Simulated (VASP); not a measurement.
Here is the system:

```
Sn
1.0
    0.00000     3.15726     3.31443
    3.20580     0.00000     3.31443
    3.20580     3.15726     0.00000
Sn
2
Direct
  0.00000   0.00000   0.00000
  0.24505   0.25495   0.25495
```

Calculation: PBE GGA, VASP's PBE PAW potentials (set 64) (plane waves; VASP). Settings: 400 eV cut-off, 10×10×10 Γ-centred mesh, Gaussian smearing of 0.050 eV, potentials Sn_d.

**Question.** Give the force on each atom (eV/Å).

**Answer.** 
```csv
atom,Fx,Fy,Fz
Sn1,0.261,0.000,0.000
Sn2,-0.261,0.000,0.000
```

**Question.** Give the stress tensor in GPa (positive for a compressed cell).

**Answer.** 
```
 4.36   0.00   0.00
 0.00   4.76  -0.82
 0.00  -0.82   3.31
```
The pressure is its mean diagonal, 4.14 GPa.

The compound is Sn in the diamond structure, grey tin, stable below 13 °C. The cell was not relaxed at this level: it is strained from cubic to face-centred orthorhombic, and atoms are displaced from their ideal sites. The run is one of a series of settings (KPOINTS 10×10×10 Γ-centred mesh against the base run), some of them coarse on purpose.
